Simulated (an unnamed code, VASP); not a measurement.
# C ((4,1) C nanotube) in two plane-wave programs, part 2 of 3

Wanted: the spread between two codes on one cell, functional and k mesh. Of the first pair: The structure shown is the start of the unnamed-code relaxation below; VASP solves that cell, so the two are compared at the walk's first step.

VASP 6.6.1 and the unnamed code.

So far: The structure; the unnamed code: relaxation, PBE.

## (3) VASP: single point, PBE, start cell, pair 1

Level of this step: PBE; plane waves and PAW (C) (VASP).

The same cell, functional, mesh and smearing now go to VASP, with its own data sets.

Lines of VASP's logs that name or quote its potential files are left out.

The input, INCAR:

```
SYSTEM = C
PREC = Accurate
ENCUT = 520
EDIFF = 1E-06
NELM = 120
ISMEAR = -1
SIGMA = 0.05
LREAL = .FALSE.
ALGO = Normal
GGA = PE
NBANDS = 76
LORBIT = 11
LWAVE = .FALSE.
LCHARG = .FALSE.
ISIF = 2
LASPH = .TRUE.
GGA_COMPAT = .FALSE.
KPAR = 4
```

The input, POSCAR:

```
C
1.0
   10.3880000000      0.0000000000      0.0000000000
    0.0000000000     10.3780000000      0.0000000000
    0.0000000000      0.0000000000      6.5072570000
C
28
Direct
    0.4136417020      0.6496720948      0.0000000384
    0.6726645168      0.4999810657      0.0000000384
    0.3349724683      0.4490331470      0.0714285989
    0.5384079708      0.6684956639      0.0714285989
    0.3444016173      0.5749771150      0.1428571593
    0.5128871775      0.3276161110      0.1428571593
    0.3923171930      0.3648428406      0.2142857198
    0.6707358491      0.4742193582      0.2142857198
    0.5630703697      0.6608809982      0.2857142802
    0.6076480555      0.3648428406      0.2857142802
    0.3573061225      0.5973499711      0.3571429175
    0.6555636311      0.5749771150      0.3571429175
    0.3733978630      0.3824143862      0.4285714780
    0.4615572776      0.6684956639      0.4285714780
    0.3273007316      0.4999810657      0.5000000384
    0.5863235464      0.3502900366      0.5000000384
    0.4615572776      0.3314664675      0.5714285989
    0.6649927802      0.5509289844      0.5714285989
    0.4870780709      0.6723460204      0.6428571593
    0.6555636311      0.4249850164      0.6428571593
    0.3292293993      0.5257427732      0.7142857198
    0.6076480555      0.6351192908      0.7142857198
    0.3923171930      0.6351192908      0.7857142802
    0.4368948787      0.3390811332      0.7857142802
    0.3444016173      0.4249850164      0.8571429175
    0.6426591260      0.4026121603      0.8571429175
    0.5384079708      0.3314664675      0.9285714780
    0.6265673854      0.6175477452      0.9285714780
```

The input, KPOINTS:

```
Automatic mesh
0
Gamma
1 1 13
0 0 0
```

PAW data sets: C (PBE family, release 64).

Command:

```
$ mpirun -np 4 vasp_std
```

Numbers of over 12 decimals in the logs are rounded to 6 here.

The log of the run:

```text
[banner, memory and clock lines left out]
running    4 mpi-ranks, on    1 nodes
 distrk:  each k-point on    1 cores,    4 groups
 distr:  one band on    1 cores,    1 groups

 POSCAR found type information on POSCAR C
 POSCAR found :  1 types and      28 ions
|                                                                             |
|               ----> ADVICE to this user running VASP <----                  |
|                                                                             |
|     You have a (more or less) 'large supercell' and for larger cells it     |
|     might be more efficient to use real-space projection operators.         |
|     Therefore, try LREAL= Auto in the INCAR file.                           |
|     Mind: For very accurate calculation, you might also keep the            |
|     reciprocal projection scheme (i.e. LREAL=.FALSE.).                      |
|                                                                             |

 LDA part: xc-table for (Slater+PW92), standard interpolation
 POSCAR, INCAR and KPOINTS ok, starting setup
 FFT: planning ... GRIDC
 FFT: planning ... GRID_SOFT
 FFT: planning ... GRID
 WAVECAR not read
 entering main loop
       N       E                     dE             d eps       ncg     rms          rms(c)
DAV:   1     0.934173516783E+03    0.93417E+03   -0.47352E+04  1088   0.120E+03
DAV:   2    -0.117408392985E+03   -0.10516E+04   -0.10079E+04  1544   0.292E+02
DAV:   3    -0.254759368414E+03   -0.13735E+03   -0.13594E+03  1344   0.109E+02
DAV:   4    -0.258728665950E+03   -0.39693E+01   -0.39477E+01  1312   0.222E+01
DAV:   5    -0.258860999708E+03   -0.13233E+00   -0.13220E+00  1472   0.358E+00    0.246E+01
DAV:   6    -0.244584564788E+03    0.14276E+02   -0.13420E+01  1208   0.116E+01    0.142E+01
DAV:   7    -0.239763945361E+03    0.48206E+01   -0.16508E+01  1192   0.126E+01    0.408E+00
DAV:   8    -0.239722393676E+03    0.41552E-01   -0.10048E+00  1208   0.359E+00    0.590E-01
DAV:   9    -0.239685592286E+03    0.36801E-01   -0.15077E-01  1260   0.124E+00    0.335E-01
DAV:  10    -0.239681139931E+03    0.44524E-02   -0.25817E-02  1256   0.503E-01    0.249E-01
DAV:  11    -0.239681640194E+03   -0.50026E-03   -0.38563E-02  1140   0.432E-01    0.118E-01
DAV:  12    -0.239683922215E+03   -0.22820E-02   -0.44005E-03  1116   0.196E-01    0.626E-02
DAV:  13    -0.239689577269E+03   -0.56551E-02   -0.85308E-04  1116   0.945E-02    0.505E-02
DAV:  14    -0.239695386776E+03   -0.58095E-02   -0.15671E-03  1176   0.837E-02    0.471E-02
DAV:  15    -0.239696252390E+03   -0.86561E-03   -0.15781E-04  1208   0.264E-02    0.131E-02
DAV:  16    -0.239696362733E+03   -0.11034E-03   -0.33469E-05  1120   0.165E-02    0.367E-03
DAV:  17    -0.239696369900E+03   -0.71669E-05   -0.25095E-06   920   0.501E-03    0.198E-03
DAV:  18    -0.239696374338E+03   -0.44380E-05   -0.78114E-07   772   0.257E-03    0.888E-04
DAV:  19    -0.239696375740E+03   -0.14018E-05   -0.13367E-07   784   0.119E-03    0.264E-04
DAV:  20    -0.239696376786E+03   -0.10466E-05   -0.91724E-08   680   0.755E-04    0.137E-04
DAV:  21    -0.239696377052E+03   -0.26599E-06   -0.29716E-08   728   0.422E-04
   1 F= -.23969638E+03 E0= -.23968154E+03  d E =-.296808E-01
```

OUTCAR, selected parts (step 3):

```text
ion  position               nearest neighbor table
   1  0.414  0.650  0.000-   4 1.39   5 1.41  23 1.42
   2  0.673  0.500  0.000-  28 1.39  26 1.41   8 1.42
   3  0.335  0.449  0.071-   5 1.39   7 1.41  25 1.42
   4  0.538  0.668  0.071-   1 1.39  28 1.41   9 1.42
   5  0.344  0.575  0.143-   3 1.39   1 1.41  11 1.42
   6  0.513  0.328  0.143-   7 1.39  10 1.41  27 1.42
   7  0.392  0.365  0.214-   6 1.39   3 1.41  13 1.42
   8  0.671  0.474  0.214-  10 1.39  12 1.41   2 1.42
   9  0.563  0.661  0.286-  12 1.39  14 1.41   4 1.42
  10  0.608  0.365  0.286-   8 1.39   6 1.41  16 1.42
  11  0.357  0.597  0.357-  14 1.39  15 1.41   5 1.42
  12  0.656  0.575  0.357-   9 1.39   8 1.41  18 1.42
  13  0.373  0.382  0.429-  15 1.39  17 1.41   7 1.42
  14  0.462  0.668  0.429-  11 1.39   9 1.41  19 1.42
  15  0.327  0.500  0.500-  13 1.39  11 1.41  21 1.42
  16  0.586  0.350  0.500-  17 1.39  20 1.41  10 1.42
  17  0.462  0.331  0.571-  16 1.39  13 1.41  24 1.42
  18  0.665  0.551  0.571-  20 1.39  22 1.41  12 1.42
  19  0.487  0.672  0.643-  22 1.39  23 1.41  14 1.42
  20  0.656  0.425  0.643-  18 1.39  16 1.41  26 1.42
  21  0.329  0.526  0.714-  23 1.39  25 1.41  15 1.42
  22  0.608  0.635  0.714-  19 1.39  18 1.41  28 1.42
  23  0.392  0.635  0.786-  21 1.39  19 1.41   1 1.42
  24  0.437  0.339  0.786-  25 1.39  27 1.41  17 1.42
  25  0.344  0.425  0.857-  24 1.39  21 1.41   3 1.42
  26  0.643  0.403  0.857-  27 1.39   2 1.41  20 1.42
  27  0.538  0.331  0.929-  26 1.39  24 1.41   6 1.42
  28  0.627  0.618  0.929-   2 1.39   4 1.41  22 1.42

  LATTYP: Found a simple orthorhombic cell.
 ALAT       =     6.5072570000
 B/A-ratio  =     1.5948348129
 C/A-ratio  =     1.5963715587

 Subroutine GETGRP returns: Found  2 space group operations
 (whereof  1 operations were pure point group operations)

The static configuration has the point symmetry C_1 .
 The point group associated with its full space group is C_2 .

 Found      7 irreducible k-points:

   k-points           NKPTS =      7   k-points in BZ     NKDIM =      7   number of bands    NBANDS=     76

   dimension x,y,z NGX =    80 NGY =   80 NGZ =   48
   dimension x,y,z NGXF=   160 NGYF=  160 NGZF=   96

   ENCUT  =  520.0 eV  38.22 Ry    6.18 a.u.  19.31 19.30 12.10*2*pi/ulx,y,z

   NELECT =     112.0000    total number of electrons

 k-points in reciprocal lattice and weights: Automatic mesh
   0.00000000  0.00000000  0.00000000       0.077
   0.00000000  0.00000000  0.07692308       0.154
   0.00000000  0.00000000  0.15384615       0.154
   0.00000000  0.00000000  0.23076923       0.154
   0.00000000  0.00000000  0.30769231       0.154
   0.00000000  0.00000000  0.38461538       0.154
   0.00000000  0.00000000  0.46153846       0.154

 average (electrostatic) potential at core
       1 -56.8752       2 -56.8771       3 -56.8763       4 -56.8766       5 -56.8755
       6 -56.8771       7 -56.8747       8 -56.8768       9 -56.8756      10 -56.8745
      11 -56.8747      12 -56.8753      13 -56.8746      14 -56.8765      15 -56.8771
      16 -56.8752      17 -56.8766      18 -56.8763      19 -56.8771      20 -56.8755
      21 -56.8768      22 -56.8747      23 -56.8745      24 -56.8756      25 -56.8753
      26 -56.8747      27 -56.8765      28 -56.8746

 E-fermi :  -1.3853

 k-point     1 :       0.0000    0.0000    0.0000
  band No.  band energies     occupation
    ...
     52      -3.7932      2.00000
     53      -3.7835      2.00000
     54      -2.6772      2.00000
     55      -1.6470      1.98940
     56      -1.6467      1.98934
     57       0.1358      0.00000
     58       0.1425      0.00000
     59       0.2672      0.00000
     60       0.2674      0.00000
     61       0.3946      0.00000
    ...

 k-point     2 :       0.0000    0.0000    0.0769
  band No.  band energies     occupation
    ...
     52      -3.7852      2.00000
     53      -3.7643      2.00000
     54      -2.7013      2.00000
     55      -1.9287      1.99996
     56      -1.3546      0.70273
     57      -0.3301      0.00000
     58      -0.0275      0.00000
     59       0.1002      0.00000
     60       0.5363      0.00000
     61       0.6060      0.00000
    ...

 k-point     3 :       0.0000    0.0000    0.1538
  band No.  band energies     occupation
    ...
     51      -4.1476      2.00000
     52      -3.7537      2.00000
     53      -3.7149      2.00000
     54      -2.7697      2.00000
     55      -2.1972      2.00000
     56      -1.0574      0.00283
     57      -0.7891      0.00001
     58      -0.3488      0.00000
     59      -0.2022      0.00000
     60       0.7835      0.00000
    ...

  Total       40.0551175     40.0551800     13.4979372      0.0002172      0.0000000      0.0000000
  in kB       91.4797619     91.4799047     30.8272240      0.0004962      0.0000000      0.0000000
  external PRESSURE =      71.2622969 kB  Pullay stress =       0.0000000 kB

  energy-cutoff  :      520.00
  volume of cell :      701.53
      direct lattice vectors                 reciprocal lattice vectors
    10.388000000  0.000000000  0.000000000     0.096264921  0.000000000  0.000000000
     0.000000000 10.378000000  0.000000000     0.000000000  0.096357680  0.000000000
     0.000000000  0.000000000  6.507257000     0.000000000  0.000000000  0.153674582

 POSITION                                       TOTAL-FORCE (eV/Angst)
 -----------------------------------------------------------------------------------
      4.29691      6.74230      0.00000        -0.890901      1.338449     -1.392159
      6.98764      5.18880      0.00000         1.604288     -0.097336      1.387798
      3.47969      4.66007      0.46480        -1.503352     -0.570309     -1.389923
      5.59298      6.93765      0.46480         0.455478      1.541981      1.389500
      3.57764      5.96711      0.92961        -1.401226      0.788513      1.391768
      5.32787      3.40000      0.92961         0.218370     -1.592700     -1.387991
      4.07539      3.78634      1.39441        -1.079621     -1.191816      1.392906
      6.96760      4.92145      1.39441         1.600019     -0.145465     -1.387616
      5.84918      6.85862      1.85922         0.499610      1.526710     -1.388948
      6.31225      3.78634      1.85922         0.925207     -1.314658      1.391684
      3.71170      6.19930      2.32402        -1.378943      0.825306     -1.391332
      6.80999      5.96711      2.32402         1.485364      0.612074      1.389383
      3.87886      3.96870      2.78882        -1.108940     -1.164491     -1.392812
      4.79466      6.93765      2.78882        -0.265619      1.584359      1.387741
      3.40000      5.18880      3.25363        -1.604288      0.097336      1.387798
      6.09073      3.63531      3.25363         0.890901     -1.338449     -1.392159
      4.79466      3.43996      3.71843        -0.455478     -1.541981      1.389500
      6.90795      5.71754      3.71843         1.503352      0.570309     -1.389923
      5.05977      6.97761      4.18324        -0.218370      1.592700     -1.387991
      6.80999      4.41049      4.18324         1.401226     -0.788513      1.391768
      3.42003      5.45616      4.64804        -1.600019      0.145465     -1.387616
      6.31225      6.59127      4.64804         1.079621      1.191816      1.392906
      4.07539      6.59127      5.11284        -0.925207      1.314658      1.391684
      4.53846      3.51898      5.11284        -0.499610     -1.526710     -1.388948
      3.57764      4.41049      5.57765        -1.485364     -0.612074      1.389383
      6.67594      4.17831      5.57765         1.378943     -0.825306     -1.391332
      5.59298      3.43996      6.04245         0.265619     -1.584359      1.387741
      6.50878      6.40891      6.04245         1.108940      1.164491     -1.392812
 -----------------------------------------------------------------------------------
    total drift:                               -0.000002      0.000000     -0.000083

  FREE ENERGIE OF THE ION-ELECTRON SYSTEM (eV)
  ---------------------------------------------------
  free  energy   TOTEN  =      -239.6963770522 eV

  energy  without entropy=     -239.6666962979  energy(sigma->0) =     -239.68153668

 total charge
# of ion       s       p       d       tot
------------------------------------------
    1        0.874   1.815   0.000   2.689
    2        0.874   1.815   0.000   2.689
    3        0.874   1.815   0.000   2.689
    4        0.874   1.815   0.000   2.689
    5        0.874   1.815   0.000   2.689
    6        0.874   1.815   0.000   2.689
    7        0.874   1.815   0.000   2.689
    8        0.874   1.815   0.000   2.689
    9        0.874   1.815   0.000   2.689
   10        0.874   1.815   0.000   2.689
   11        0.874   1.815   0.000   2.689
   12        0.874   1.815   0.000   2.689
   13        0.874   1.815   0.000   2.689
   14        0.874   1.815   0.000   2.689
   15        0.874   1.815   0.000   2.689
   16        0.874   1.815   0.000   2.689
   17        0.874   1.815   0.000   2.689
   18        0.874   1.815   0.000   2.689
   19        0.874   1.815   0.000   2.689
   20        0.874   1.815   0.000   2.689
   21        0.874   1.815   0.000   2.689
   22        0.874   1.815   0.000   2.689
   23        0.874   1.815   0.000   2.689
   24        0.874   1.815   0.000   2.689
   25        0.874   1.815   0.000   2.689
   26        0.874   1.815   0.000   2.689
   27        0.874   1.815   0.000   2.689
   28        0.874   1.815   0.000   2.689
--------------------------------------------------
tot         24.482  50.818   0.000  75.300

[... 3 further parts left out ...]
```

## (4) Differences

Known differences besides the potentials themselves: the cutoff is 420 eV in the unnamed code and 520 eV in VASP. Total energies have different zeros and are not compared.

Forces on 9 of the 28 atoms, those with the largest forces and the largest differences (eV/Å; atoms numbered as in POSCAR):

```tsv
atom	unnamed code x, y, z	VASP x, y, z
C1	-0.870, 1.311, -1.379	-0.891, 1.338, -1.392
C4	0.443, 1.509, 1.376	0.455, 1.542, 1.389
C5	-1.372, 0.769, 1.378	-1.401, 0.789, 1.392
C7	-1.054, -1.167, 1.379	-1.080, -1.192, 1.393
C13	-1.086, -1.138, -1.379	-1.109, -1.164, -1.393
C16	0.870, -1.311, -1.379	0.891, -1.338, -1.392
C17	-0.443, -1.509, 1.376	-0.455, -1.542, 1.389
C22	1.054, 1.167, 1.379	1.080, 1.192, 1.393
C28	1.086, 1.138, -1.379	1.109, 1.164, -1.393
```

The forces differ by 22 meV/Å r.m.s., which is 1.8 % of the r.m.s. force of 1.227 eV/Å (both taken over all components).

(Continued in part 3 of 3.)

[Lines on the potential files, build, host, timing and source positions are cut from VASP's logs without a mark.]

[Logs are printed without paths, hosts, clocks, repeated set-up lines and the standing remarks that a program may print on its own settings, such as how far it seeks lower states.]

[Hosts, paths, dates, database ids (printed as entryN), source tags and the programs' standing remarks are cut or masked in the printed files.]

[VASP runs that did not converge can be left out without a line of their own.]
